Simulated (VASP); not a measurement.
# SmTi3 (Pm-3m) in VASP: single point with PBE

Aim: the single point of SmTi3 with PBE.

All numbers are computed with VASP 6.6.1; they aren't measurements. Logs are shortened: lines on timing, memory, paths and dates and some standing lists are left out, and cuts for length are marked.

### 1 The crystal as given

Symmetry: Pm-3m, No. 221, cubic system. Conventional cell: a = 4.079 Å, b = 4.079 Å, c = 4.079 Å, α = 90.00°, β = 90.00°, γ = 90.00°. Around Sm (site symmetry m-3m) lie 12 Ti at 2.88 Å. Ti (site symmetry 4/mmm) has 8 Ti at 2.88 Å and 4 Sm at 2.88 Å as nearest neighbours. Around Ti (site symmetry 4/mmm) lie 4 Sm at 2.88 Å and 8 Ti at 2.88 Å.

The cell was built by a generator and needn't be a form met in nature.

### 2 Single point, PBE, collinear spin, typed start

INCAR reads:

```
ALGO = Normal
EDIFF = 1E-7
ENCUT = 520
GGA = PE
ISIF = 2
ISMEAR = -1
ISPIN = 2
LASPH = True
LCHARG = False
LMAXMIX = 6
LORBIT = 11
LREAL = False
LWAVE = False
MAGMOM = 5.4 5.4 0 0 0 0 0 0
NBANDS = 66
NELM = 150
PREC = Accurate
SIGMA = 0.1
```

KPOINTS reads:

```
k-points
0
Gamma
  3 5 3
```

POSCAR reads:

```
SmTi3
1.0
   -4.0785007200      0.0000000000     -4.0785007200
    0.0000000000     -4.0785007200      0.0000000000
   -4.0785007200      0.0000000000      4.0785007200
Sm Ti
2 6
Direct
    0.0000000000      0.0000000000      0.0000000000
    0.5000000000      0.0000000000      0.5000000000
    0.7500000000      0.5000000000      0.2500000000
    0.2500000000      0.5000000000      0.7500000000
    0.0000000000      0.0000000000      0.5000000000
    0.5000000000      0.0000000000      0.0000000000
    0.7500000000      0.5000000000      0.7500000000
    0.2500000000      0.5000000000      0.2500000000
```

Potentials or basis: VASP PAW PBE potentials, release 64 (Sm, Ti_sv).

The run is started by

```sh
$ cat potpaw_PBE.64/Sm/POTCAR potpaw_PBE.64/Ti_sv/POTCAR > POTCAR
$ mpirun -np 1 vasp_std > vasp.out
```

OUTCAR:

```text
EDIFF = 1E-7
   ENCUT = 520
   GGA = PE
   ISIF = 2
   ISMEAR = -1
   ISPIN = 2
   LASPH = True
   LORBIT = 11
   LREAL = False
   NELM = 150
   PREC = Accurate

 ion  position               nearest neighbor table
   1  0.000  0.000  0.000-   3 2.88   4 2.88   5 2.88   6 2.88   7 2.88   8 2.88   5 2.88   3 2.88
                             4 2.88   7 2.88   8 2.88   6 2.88
   2  0.500  0.000  0.500-   3 2.88   4 2.88   5 2.88   6 2.88   7 2.88   8 2.88   6 2.88   3 2.88
                             4 2.88   7 2.88   8 2.88   5 2.88
   3  0.750  0.500  0.250-   1 2.88   2 2.88   5 2.88   6 2.88   7 2.88   8 2.88   7 2.88   1 2.88
                             2 2.88   5 2.88   6 2.88   8 2.88
   4  0.250  0.500  0.750-   1 2.88   2 2.88   5 2.88   6 2.88   7 2.88   8 2.88   8 2.88   1 2.88
                             2 2.88   5 2.88   6 2.88   7 2.88
   5  0.000  0.000  0.500-   1 2.88   2 2.88   3 2.88   4 2.88   7 2.88   8 2.88   1 2.88   3 2.88
                             4 2.88   7 2.88   8 2.88   2 2.88
   6  0.500  0.000  0.000-   1 2.88   2 2.88   3 2.88   4 2.88   7 2.88   8 2.88   2 2.88   3 2.88
                             4 2.88   7 2.88   8 2.88   1 2.88
   7  0.750  0.500  0.750-   1 2.88   2 2.88   3 2.88   4 2.88   5 2.88   6 2.88   3 2.88   1 2.88
                             2 2.88   5 2.88   6 2.88   4 2.88
   8  0.250  0.500  0.250-   1 2.88   2 2.88   3 2.88   4 2.88   5 2.88   6 2.88   4 2.88   1 2.88
                             2 2.88   5 2.88   6 2.88   3 2.88

  LATTYP: Found a simple tetragonal cell.
 ALAT       =     5.7678710324
 C/A-ratio  =     0.7071067812

  Lattice vectors:

 A1 = (   4.0785007200,   0.0000000000,   4.0785007200)
 A2 = (  -4.0785007200,   0.0000000000,   4.0785007200)
 A3 = (   0.0000000000,  -4.0785007200,   0.0000000000)

Analysis of symmetry for initial positions (statically):
=====================================================================
 Subroutine PRICEL returns following result:

  LATTYP: Found a simple cubic cell.
 ALAT       =     4.0785007200
[... 12 lines left out ...]
 Subroutine GETGRP returns: Found 16 space group operations
 (whereof 16 operations were pure point group operations)
 out of a pool of 16 trial point group operations.

The static configuration has the point symmetry D_4h.

Analysis of symmetry for dynamics (positions and initial velocities):
=====================================================================
 Subroutine PRICEL returns following result:

  LATTYP: Found a simple cubic cell.
 ALAT       =     4.0785007200
[... 12 lines left out ...]
 Subroutine GETGRP returns: Found 16 space group operations
[... 164 lines left out ...]
  energy without entropy =      -62.27077794  energy(sigma->0) =      -62.46258962

 E-fermi :   8.2325     XC(G=0): -12.0711

 val. band max:        8.2274232415   @ k =   0.0000   0.0000   0.0000
 cond. band min:       8.2405747761   @ k =   0.0000   0.2000   0.0000
 fundamental gap:      0.0131515346
 Fermi energy:         8.2324599446

 spin component 1

 k-point     1 :       0.0000    0.0000    0.0000
  band No.  band energies     occupation
      1     -48.3776      1.00000
      2     -48.2860      1.00000
      3     -48.2841      1.00000
      4     -48.2841      1.00000
      5     -48.2403      1.00000
      6     -48.2390      1.00000
[... 592 lines left out ...]
     63       8.8111      0.00306
     64       8.8173      0.00288
 Fermi energy:         8.2324599446

 spin component 2

 k-point     1 :       0.0000    0.0000    0.0000
  band No.  band energies     occupation
      1     -48.4003      1.00000
      2     -48.3118      1.00000
      3     -48.3118      1.00000
      4     -48.2975      1.00000
      5     -48.2665      1.00000
      6     -48.2567      1.00000
[... 592 lines left out ...]
     63      10.1277      0.00000
     64      10.3043      0.00000
 [bands above 64 left out]

------------------------ aborting loop because EDIFF is reached ----------------------------------------

  FORCE on cell =-STRESS in cart. coord.  units (eV):
  Direction    XX          YY          ZZ          XY          YZ          ZX
  --------------------------------------------------------------------------------------
  -------------------------------------------------------------------------------------
  Total       12.4429988     12.8566087     12.4429988      0.0000000      0.0000000      0.0000000
  in kB      146.9278131    151.8117489    146.9278131      0.0000000      0.0000000      0.0000000
  external PRESSURE =     148.5557917 kB  Pullay stress =       0.0000000 kB

 VOLUME and BASIS-vectors are now :
 -----------------------------------------------------------------------------
  energy-cutoff  :      520.00
  volume of cell :      135.68
      direct lattice vectors                 reciprocal lattice vectors
    -4.078500720  0.000000000 -4.078500720    -0.122594069  0.000000000 -0.122594069
     0.000000000 -4.078500720  0.000000000     0.000000000 -0.245188139  0.000000000
    -4.078500720  0.000000000  4.078500720    -0.122594069  0.000000000  0.122594069

 POSITION                                       TOTAL-FORCE (eV/Angst)
 -----------------------------------------------------------------------------------
      0.00000      0.00000      0.00000         0.000000     -0.000000      0.000000
     -4.07850      0.00000      0.00000        -0.000000     -0.000000      0.000000
     -4.07850     -2.03925     -2.03925         0.000000      0.000000     -0.000000
     -4.07850     -2.03925      2.03925        -0.000000     -0.000000      0.000000
     -2.03925      0.00000      2.03925        -0.000000     -0.000000     -0.000000
     -2.03925      0.00000     -2.03925        -0.000000     -0.000000     -0.000000
     -6.11775     -2.03925      0.00000        -0.000000     -0.000000      0.000000
     -2.03925     -2.03925      0.00000         0.000000      0.000000     -0.000000
 -----------------------------------------------------------------------------------
    total drift:                               -0.000000     -0.000000      0.000000

  FREE ENERGIE OF THE ION-ELECTRON SYSTEM (eV)
  ---------------------------------------------------
  free  energy   TOTEN  =       -62.6544013006 eV

  energy  without entropy=      -62.2707779428  energy(sigma->0) =      -62.46258962

 total charge

# of ion       s       p       d       f       tot
--------------------------------------------------
    1        2.110   5.539   0.995   5.371  14.015
    2        2.110   5.539   0.995   5.371  14.015
    3        2.269   6.111   2.000   0.000  10.380
    4        2.269   6.111   2.000   0.000  10.380
    5        2.268   6.111   2.002   0.000  10.381
    6        2.268   6.111   2.002   0.000  10.381
    7        2.269   6.111   2.000   0.000  10.380
    8        2.269   6.111   2.000   0.000  10.380
--------------------------------------------------
tot         17.831  47.745  13.994  10.742  90.313

 magnetization (x)

# of ion       s       p       d       f       tot
--------------------------------------------------
    1       -0.002  -0.057   0.225   5.213   5.379
    2       -0.002  -0.057   0.225   5.213   5.379
    3        0.004   0.009  -0.035   0.000  -0.022
    4        0.004   0.009  -0.035   0.000  -0.022
    5        0.005   0.009  -0.017   0.000  -0.004
    6        0.005   0.009  -0.017   0.000  -0.004
    7        0.004   0.009  -0.035   0.000  -0.022
    8        0.004   0.009  -0.035   0.000  -0.022
--------------------------------------------------
tot          0.022  -0.062   0.276  10.426  10.662
```

OSZICAR:

```text
N       E                     dE             d eps       ncg     rms          rms(c)
DAV:   1     0.126100180633E+04    0.12610E+04   -0.44321E+04  3756   0.545E+03
DAV:   2     0.229044893645E+03   -0.10320E+04   -0.99119E+03  3320   0.977E+02
DAV:   3    -0.379683806561E+01   -0.23284E+03   -0.21835E+03  3654   0.291E+02
[... 43 lines left out ...]
DAV:  47    -0.626543977848E+02   -0.19456E-05   -0.56494E-06  3480   0.174E-02    0.219E-01
DAV:  48    -0.626543997781E+02   -0.19933E-05   -0.28134E-06  3256   0.123E-02    0.127E-01
DAV:  49    -0.626544003921E+02   -0.61394E-06   -0.12748E-06  2944   0.117E-02    0.686E-02
DAV:  50    -0.626544009172E+02   -0.52517E-06   -0.80287E-07  2688   0.109E-02    0.255E-02
DAV:  51    -0.626544012294E+02   -0.31220E-06   -0.72628E-07  2752   0.837E-03    0.520E-03
DAV:  52    -0.626544013006E+02   -0.71126E-07   -0.26907E-07  1984   0.569E-03
   1 F= -.62654401E+02 E0= -.62462590E+02  d E =-.383623E+00  mag=    11.4127
```

It took 17 min on 1 thread of Intel Xeon Platinum 8259CL at 2.50GHz (Skylake/Cascade Lake), shared host; peak memory 0.38 GiB.

Results:

* Free energy: -62.6544 eV
* Pressure: 14.9 GPa
* Band gap on the k mesh: none (metal or under the smearing width)
* Net moment: 11.41 μB per cell
* Site moments: Sm +5.38; Ti -0.02, -0.00 μB
* Valence electrons inside the program's atomic spheres: Sm 14.02; Ti 10.38

Caveat: the k mesh is coarse (spacing up to 0.36 Å⁻¹), so the values aren't converged; the magnetic or orbital state may not be the lowest; spin-orbit coupling is left out, which moves the levels of the heavy elements; without U or exact exchange the f levels are misplaced, which can close gaps and shift moments and volumes.
